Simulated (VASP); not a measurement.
VASP runs on ZrNb (space group Pm-3m) share one base input (PBE GGA, plane waves, VASP's PBE PAW potentials (set 64)) and change the settings named in each case.

**KPOINTS**
```
Automatic mesh
0
Gamma
12 12 12
0 0 0
```

### POSCAR
```
ZrNb
1
    3.6419890000     0.0000000000     0.0000000000
    0.0000000000     3.6419890000     0.0000000000
    0.0000000000     0.0000000000     3.6419890000
Zr Nb
1 1
Direct
  0.0000000000   0.0000000000   0.0000000000
  0.5000000000   0.5000000000   0.5000000000
```

### INCAR
```
SYSTEM = ZrNb
PREC = Accurate
ENCUT = 300
EDIFF = 1E-6
NELM = 100
ALGO = Normal
LREAL = .FALSE.
LASPH = .TRUE.
ISMEAR = 0
SIGMA = 0.272
GGA = PE
LMAXMIX = 4
LWAVE = .FALSE.
LCHARG = .FALSE.
ISIF = 2
```

POTCAR, in this order: Zr_sv Nb_sv (PBE.64 set). Program: vasp_std.

```csv
change,E(σ→0) (eV/atom),pressure (GPa),−TS (eV)
base run,-9.0138,-16.12,-0.1698
"GGA removed, POTCAR Zr_sv Nb_sv (LDA.64 set)",-9.7382,[?],[?]
"GGA_COMPAT = .FALSE., LNONCOLLINEAR = .TRUE., LSORBIT = .TRUE., MAGMOM = 0.0 0.0 0.0 0.0 0.0 0.0, program vasp_ncl",-9.0923,[?],[?]
KPOINTS 2×2×2 Γ-centred mesh,-8.9920,-20.61,-0.1599
```

**Question.** Fill in the missing entries.

**Answer.** 
- GGA_COMPAT = .FALSE., LNONCOLLINEAR = .TRUE., LSORBIT = .TRUE., MAGMOM = 0.0 0.0 0.0 0.0 0.0 0.0, program vasp_ncl, pressure (GPa): -16.14
- GGA_COMPAT = .FALSE., LNONCOLLINEAR = .TRUE., LSORBIT = .TRUE., MAGMOM = 0.0 0.0 0.0 0.0 0.0 0.0, program vasp_ncl, −TS (eV): -0.1700
- GGA removed, POTCAR Zr_sv Nb_sv (LDA.64 set), pressure (GPa): -22.09
- GGA removed, POTCAR Zr_sv Nb_sv (LDA.64 set), −TS (eV): -0.1695

Energies of different potentials or functionals have different zeros.  At 300 eV the pressure can carry a Pulay error.

Left out are runs that ran out of time, are held back, or changed the cell or the kind of run, fixed moments of cells without a moment, rows past the twelfth, gaps on odd meshes, pressures of charged cells and columns that move by less than the noise.

The structure was generated: ZrNb was put into an ordered model structure, which need not be its known phase. The cell was not relaxed at this level, its lattice was scaled by up to 2.5 %.
